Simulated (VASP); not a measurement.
# Ti2BN (I4/mmm) in VASP: a series of runs

One crystal, Ti2BN, is run at these levels: PBE; tasks: relaxation of cell and atoms.

Everything below comes from runs of VASP 6.6.1. Logs are shortened: lines on timing, memory, paths and dates and some standing lists are left out, and cuts for length are marked.

### 1 Starting point

The structure is tetragonal, space group I4/mmm (No. 139). Conventional cell: a = 4.691 Å, b = 4.691 Å, c = 4.284 Å, α = 90.00°, β = 90.00°, γ = 90.00°. Ti (site symmetry -4m2) has 2 Ti at 2.14 Å as nearest neighbours. B (site symmetry 4/mmm) is surrounded by 2 N at 2.14 Å. Around N (site symmetry 4/mmm) lie 2 B at 2.14 Å.

The cell was built by a generator and needn't be a form met in nature.

### 2 Relaxation of cell and atoms, PBE

File INCAR:

```
PREC = Normal ; ENCUT = 520
EDIFF = 1E-4 ; ISMEAR = 0
SIGMA = 0.15 ; LREAL = F
LASPH = T ; NELM = 60
ALGO = Fast ; ISIF = 3
LWAVE = F ; LCHARG = F
GGA = PE ; IBRION = 2
NSW = 24 ; EDIFFG = -0.08
```

File KPOINTS:

```
Automatic mesh
0
Gamma
  5 5 5
```

File POSCAR:

```
Ti2BN
1.0
   -2.3456697400      2.3456697400      2.1419325600
    2.3456697400     -2.3456697400      2.1419325600
    2.3456697400      2.3456697400     -2.1419325600
Ti B N
2 1 1
Direct
    0.7500000000      0.2500000000      0.5000000000
    0.2500000000      0.7500000000      0.5000000000
    0.0000000000      0.0000000000      0.0000000000
    0.5000000000      0.5000000000      0.0000000000
```

Potentials or basis: VASP PAW PBE potentials, release 64 (Ti_sv, B, N).

Started as:

```sh
$ cat potpaw_PBE.64/Ti_sv/POTCAR potpaw_PBE.64/B/POTCAR potpaw_PBE.64/N/POTCAR > POTCAR
$ mpirun -np 1 vasp_std > vasp.out
```

OUTCAR:

```text
PREC = Normal
   ENCUT = 520
   EDIFF = 1E-4
   ISMEAR = 0
   LREAL = F
   LASPH = T
   NELM = 60
   ISIF = 3
   GGA = PE
   IBRION = 2
   NSW = 24
   EDIFFG = -0.08

 ion  position               nearest neighbor table
   1  0.750  0.250  0.500-   2 2.14   2 2.14
   2  0.250  0.750  0.500-   1 2.14   1 2.14
   3  0.000  0.000  0.000-
   4  0.500  0.500  0.000-

  LATTYP: Found a body centered tetragonal cell.
 ALAT       =     4.6913394800
 C/A-ratio  =     0.9131432799

  Lattice vectors:

 A1 = (  -2.3456697400,   2.3456697400,   2.1419325600)
 A2 = (   2.3456697400,  -2.3456697400,   2.1419325600)
 A3 = (   2.3456697400,   2.3456697400,  -2.1419325600)

Analysis of symmetry for initial positions (statically):
=====================================================================
 Subroutine PRICEL returns:
 Original cell was already a primitive cell.

 Routine SETGRP: Setting up the symmetry group for a
 body centered tetragonal supercell.

 Subroutine GETGRP returns: Found 16 space group operations
 (whereof 16 operations were pure point group operations)
 out of a pool of 16 trial point group operations.

The static configuration has the point symmetry D_4h.

Analysis of symmetry for dynamics (positions and initial velocities):
=====================================================================
 Subroutine PRICEL returns:
 Original cell was already a primitive cell.

 Routine SETGRP: Setting up the symmetry group for a
 body centered tetragonal supercell.

 Subroutine GETGRP returns: Found 16 space group operations
 (whereof 16 operations were pure point group operations)
 out of a pool of 16 trial point group operations.

The dynamic configuration has the point symmetry D_4h.

 Subroutine INISYM returns: Found 16 space group operations
 (whereof 16 operations are pure point group operations),
 and found     1 'primitive' translations

----------------------------------------------------------------------------------------

                                     Primitive cell

  volume of cell :      47.1411

  direct lattice vectors                    reciprocal lattice vectors
    -2.345669740  2.345669740  2.141932560     0.000000000  0.213158737  0.233434054
     2.345669740 -2.345669740  2.141932560     0.213158737  0.000000000  0.233434054
     2.345669740  2.345669740 -2.141932560     0.213158737  0.213158737  0.000000000

  length of vectors
     3.948697019  3.948697019  3.948697019     0.316114069  0.316114069  0.301451977
[... 84 lines left out ...]
   ISIF   =      3    stress and relaxation
   ISYM   =      2    0-nonsym 1-usesym 2-fastsym
   POTIM  = 0.5000    time-step for ionic-motion
   TEBEG  =    0.0;   TEEND  =   0.0 temperature during run
   PSTRESS=    0.0 pullay stress
   NELECT =      32.0000    total number of electrons
   NUPDOWN=      -1.0000    fix difference up-down
   EMIN   =  10.00;   EMAX   =-10.00  energy-range for DOS
   EFERMI =   0.00;   METHOD = LEGACY
   ISMEAR =     0;   SIGMA  =   0.15  broadening in eV -4-tet -1-fermi 0-gaus
   EFERMI_NEDOS =   21; number of points for ismear=-14 and -15
   IALGO  =     68    algorithm
   IMIX   =      4    mixing-type and parameters
     AMIX     =   0.40;   BMIX     =  1.00
     AMIX_MAG =   1.60;   BMIX_MAG =  1.00
  volume/ion in A,a.u.               =      11.79        79.53
  Fermi-wavevector in a.u.,A,eV,Ry     =   1.438771  2.718883 28.164900  2.070062
  Thomas-Fermi vector in A             =   2.557701
   LORBIT       =      0    0 simple, 1 ext, 2 COOP (PROOUT), +10 PAW based schemes
   GGA     = PE    functional components
   LHFCALC =     F    Hartree Fock is set to
   AEXX    =    0.0000 exact exchange contribution
   IVDW    =     0    specifies the selected vdW correction
   LEPSILON=     F    determine dielectric tensor
   LRPA    =     F    only Hartree local field effects (RPA)
 conjugate gradient relaxation of ions
 non-spin polarized calculation
 RMM-DIIS sequential band-by-band and
 Gauss-broadening in eV      SIGMA  =   0.15
  energy-cutoff  :      520.00
  volume of cell :       47.14
 maximum number of plane-waves:      1295
   NGX = 15   NGY = 15   NGZ = 15

--------------------------------------- Ionic step        1  -------------------------------------------

 number of electron      31.9999979 magnetization

 Free energy of the ion-electron system (eV)
  ---------------------------------------------------
  ext. energy  EPLUGINS =         0.00000000
  ---------------------------------------------------
  free energy    TOTEN  =       -28.86645980 eV

  energy without entropy =      -28.82569840  energy(sigma->0) =      -28.84607910

------------------------ aborting loop because EDIFF is reached ----------------------------------------

  FORCE on cell =-STRESS in cart. coord.  units (eV):
  Direction    XX          YY          ZZ          XY          YZ          ZX
  --------------------------------------------------------------------------------------
  -------------------------------------------------------------------------------------
  Total      -10.3922207    -10.3922207      9.9974428      0.0000000     -0.0000000      0.0000000
  in kB     -353.1989721   -353.1989721    339.7817096      0.0000000     -0.0000000      0.0000000
  external PRESSURE =    -122.2054116 kB  Pullay stress =       0.0000000 kB
[... 63 lines left out ...]
--------------------------------------- Ionic step        3  -------------------------------------------

 number of electron      32.0000007 magnetization

 E-fermi :  10.0333     XC(G=0): -12.7338

 val. band max:       10.0273071391   @ k =  -0.4000   0.4000   0.0000
 cond. band min:      10.0693373543   @ k =  -0.4000   0.4000   0.4000
 fundamental gap:      0.0420302153
 Fermi energy:        10.0333124590

 k-point     1 :       0.0000    0.0000    0.0000
  band No.  band energies     occupation
      1     -46.9296      2.00000
      2     -46.5310      2.00000
      3     -23.7837      2.00000
      4     -23.1018      2.00000
      5     -23.1018      2.00000
      6     -23.0055      2.00000
[... 516 lines left out ...]
--------------------------------------- Ionic step        6  -------------------------------------------

 number of electron      31.9999998 magnetization

 Free energy of the ion-electron system (eV)
  ---------------------------------------------------
  ext. energy  EPLUGINS =         0.00000000
  ---------------------------------------------------
  free energy    TOTEN  =       -31.16014171 eV

  energy without entropy =      -31.13508471  energy(sigma->0) =      -31.14761321

 E-fermi :   9.9051     XC(G=0): -12.6829

 val. band max:        9.8945107907   @ k =  -0.4000   0.4000   0.0000
 cond. band min:       9.9377386966   @ k =  -0.4000   0.4000   0.4000
 fundamental gap:      0.0432279059
 Fermi energy:         9.9051227734

 k-point     1 :       0.0000    0.0000    0.0000
  band No.  band energies     occupation
      1     -47.0621      2.00000
      2     -46.6823      2.00000
      3     -23.8879      2.00000
      4     -23.2452      2.00000
      5     -23.2452      2.00000
      6     -23.1453      2.00000
[... 434 lines left out ...]
  FREE ENERGIE OF THE ION-ELECTRON SYSTEM (eV)
  ---------------------------------------------------
  free  energy   TOTEN  =       -31.1601417118 eV

  energy  without entropy=      -31.1350847138  energy(sigma->0) =      -31.14761321

 reached required accuracy - stopping structural energy minimisation
```

Wall time 62 s (1 thread of Intel Xeon Platinum 8559C (Emerald Rapids), shared host); peak memory 0.15 GiB.

What came out:

```yaml
Free_energy: -31.1601 eV
Relaxed_volume: 10.17 Å³/atom
Relaxed_cell: a = 3.776 Å, b = 3.776 Å, c = 3.776 Å, α = 114.20°, β = 114.20°, γ = 100.38°
Space_group_after_relaxing_to_0.05_Å: I4/mmm (No. 139)
Energy_gained_by_relaxing: 573.4 meV/atom
Ionic_steps: 6
Pressure_after_relaxing: 0.3 GPa
Band_gap_on_the_k_mesh: none (metal or under the smearing width)
```

Step by step:
```
step  energy change (eV)  largest force (eV/Å)  pressure (GPa)  volume (Å³)
   1              0.0000                0.0000          -12.22        47.14
   2             -2.2879                0.0000            1.93        40.41
   3             -2.2882                0.0000            2.71        40.29
   4             -2.2922                0.0000           -1.01        41.26
   5             -2.2941                0.0000           -1.48        40.89
   6             -2.2937                0.0000            0.26        40.69
```

Final structure:
```
Ti B N
1.0
    -2.05124    2.05124    2.41784
     2.05124   -2.05124    2.41784
     2.05124    2.05124   -2.41784
Ti B N
2 1 1
Cartesian
  0.0000 2.0512 1.2089
  2.0512 0.0000 1.2089
  0.0000 0.0000 0.0000
  0.0000 0.0000 2.4178
```

Levels at points of the mesh, in eV from the Fermi level:
```csv
k point,band 14,band 15,band 16,band 17,band 18,band 19
"(0.00, 0.00, 0.00)",-1.87,-1.87,-0.16,-0.16,2.23,2.76
```

Caveat: the k mesh is coarse (spacing up to 0.40 Å⁻¹), so the values aren't converged; the relaxation stopped at a loose force limit of 0.08 eV/Å, so its end isn't a converged minimum.

### 3 Relaxation of cell and atoms, PBE

This run uses another cell than the first one, of 10.84 Å³/atom, 0.919 times its volume.

INCAR is that of step 2.

File KPOINTS:

```
Automatic mesh
0
Gamma
  5 5 4
```

File POSCAR:

```
Ti2BN
1.0
    3.6258025600      0.0000000000      0.0000000000
   -1.8129012800      3.1400371200      0.0000000000
    0.0000000000      0.0000000000      3.8070925400
Ti B N
2 1 1
Direct
    0.3333333300      0.6666666700      0.0000000000
    0.6666666700      0.3333333300      0.0000000000
    0.0000000000      0.0000000000      0.5000000000
    0.0000000000      0.0000000000      0.0000000000
```

Potentials or basis: VASP PAW PBE potentials, release 64 (Ti_sv, B, N).

Started as:

```sh
$ cat potpaw_PBE.64/Ti_sv/POTCAR potpaw_PBE.64/B/POTCAR potpaw_PBE.64/N/POTCAR > POTCAR
$ mpirun -np 1 vasp_std > vasp.out
```

Wall time 1.9 min (1 thread of Intel Xeon Platinum 8559C (Emerald Rapids), shared host); peak memory 0.13 GiB.

It converged, with:

```yaml
Free_energy: -29.3828 eV
Relaxed_volume: 11.19 Å³/atom
Relaxed_cell: a = 4.273 Å, b = 4.273 Å, c = 2.831 Å, α = 90.00°, β = 90.00°, γ = 120.00°
Space_group_after_relaxing_to_0.05_Å: P6/mmm (No. 191)
Energy_gained_by_relaxing: 1027.5 meV/atom
Ionic_steps: 12
Pressure_after_relaxing: -0.4 GPa
Band_gap_on_the_k_mesh: none (metal or under the smearing width)
```

Stress tensor (GPa, compression positive):
```
-0.55  0.00  0.00
 0.00 -0.55  0.00
 0.00  0.00 -0.23
```

The path:
| step | energy change (eV) | largest force (eV/Å) | pressure (GPa) | volume (Å³) |
| --- | --- | --- | --- | --- |
| 1 | 0.0000 | 0.0000 | 28.22 | 43.34 |
| 2 | -1.9877 | 0.0000 | -22.57 | 55.27 |
| 3 | -2.0359 | 0.0000 | -18.72 | 53.21 |
| 4 | -4.0566 | 0.0000 | -7.00 | 46.19 |
| 5 | -4.1066 | 0.0000 | -1.49 | 45.36 |
| 6 | -4.1057 | 0.0000 | -0.73 | 45.19 |
| 7 | -4.1091 | 0.0000 | 0.13 | 44.78 |
| 8 | -4.1093 | 0.0000 | 1.11 | 44.48 |
| 9 | -4.1094 | 0.0000 | 1.11 | 44.56 |
| 10 | -4.1093 | 0.0000 | 1.00 | 44.67 |
| 11 | -4.1086 | 0.0000 | -0.31 | 44.94 |
| 12 | -4.1102 | 0.0000 | -0.44 | 44.77 |

Final structure:
```
CELL_PARAMETERS angstrom
4.27318 0.00000 0.00000
-2.13659 3.70068 0.00000
0.00000 0.00000 2.83104
ATOMIC_POSITIONS crystal
Ti 0.33333 0.66667 0.00000
Ti 0.66667 0.33333 0.00000
B 0.00000 0.00000 0.50000
N 0.00000 0.00000 0.00000
```

Levels at points of the mesh, in eV from the Fermi level:
| k point | band 12 | band 13 | band 14 | band 15 | band 16 | band 17 | band 18 | band 19 | band 20 |
| --- | --- | --- | --- | --- | --- | --- | --- | --- | --- |
| (0.00, 0.00, 0.00) | -7.98 | -4.07 | -0.36 | 0.19 | 0.19 | 0.25 | 1.44 | 1.44 | 3.11 |
| (0.00, 0.00, 0.50) | -5.80 | -1.82 | -1.82 | -1.61 | -1.61 | -0.01 | 0.61 | 0.96 | 0.96 |

Caveat: the k mesh is coarse (spacing up to 0.41 Å⁻¹), so the values aren't converged; the relaxation stopped at a loose force limit of 0.08 eV/Å, so its end isn't a converged minimum.

(Continued in part 2 of 2.)
